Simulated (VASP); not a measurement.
A 63-atom supercell of BN (zinc blende) holds N vacancy in charge state +2. It is relaxed twice, with the total moment held at 1 and at 3 μB. Calculation: PBE GGA, VASP's PBE PAW potentials (set 64) (plane waves; VASP 6.6.1). Numerical set-up: PREC = Normal, LREAL = Auto, ISYM = 0, NELECT = 249.0, EDIFF = 1E-5, 400 eV cut-off, 1×1×1 Γ-centred mesh, Gaussian smearing of 0.050 eV, potentials B N.

The cell is charged, with a uniform compensating background. The supercell is sampled at Γ alone, which is coarse: total energies, pressure and levels can be off, energies of defects by several tenths of an eV.

Task: Which spin state lies lower, and by how much?

Result: The state with 1 μB lies lower, by 4.39 eV.

The cell is a supercell with a defect, built from BN (zinc blende).
